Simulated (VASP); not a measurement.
Write the native input for VASP 6.6.1 that does the following.

```
Task                   : single point
Functional             : PBE
Dispersion             : D3(BJ)
Potentials or basis    : VASP PAW PBE potentials, release 64 (Si, Pb_d, Cl)
Cutoff                 : 520 eV
k mesh                 : 12 × 12 × 1
Occupations            : gaussian, width 0.1 eV
Spin                   : no spin polarisation
Dipole correction      : yes
Further INCAR settings : ALGO = Fast; EDIFF = 1e-06; NBANDS = 24
```

The structure of SiPbCl2 lies in POSCAR:

```
SiPbCl2
1.0
    4.5795631410      0.0000000000      0.0000000000
   -2.2897815705      3.9660180183      0.0000000000
    0.0000000000      0.0000000000     34.7333333376
Si Pb Cl
1 1 2
Direct
    0.3333333333      0.6666666667      0.4706843264
    0.6666666667      0.3333333333      0.4505580165
    0.3333333333      0.6666666667      0.5310929479
    0.6666666667      0.3333333333      0.3801982982
```

The cell was built by a generator and needn't be a form met in nature.

These files were run (other wordings do the same):

INCAR

```
SYSTEM = SiPbCl2
PREC = Accurate
ENCUT = 520
EDIFF = 1E-6
ISMEAR = 0
SIGMA = 0.1
LREAL = .FALSE.
LASPH = .TRUE.
NELM = 100
ALGO = Fast
ISIF = 2
LWAVE = .FALSE.
LCHARG = .FALSE.
LDIPOL = .TRUE.
IDIPOL = 3
DIPOL = 0.5 0.5 0.458
GGA = PE
IVDW = 12
NBANDS = 24
```

KPOINTS

```
Automatic mesh
0
G
  12 12 1
  0 0 0
```

Potentials or basis: VASP PAW PBE potentials, release 64 (Si, Pb_d, Cl).

Launch:

```console
$ cat potpaw_PBE.64/Si/POTCAR potpaw_PBE.64/Pb_d/POTCAR potpaw_PBE.64/Cl/POTCAR > POTCAR
$ mpirun -np 1 vasp_std > vasp.out
```

Results of the run:

| Quantity | Value |
| --- | --- |
| Largest force | 0.052 eV/Å |
| Band gap on the k mesh | none (metal or under the smearing width) |
| Dispersion energy per atom | -0.141 eV |

Run time: 9.6 min on 1 thread of Intel(R) Xeon(R) Platinum 8559C (Emerald Rapids) (shared host), peak memory 0.9 GiB.
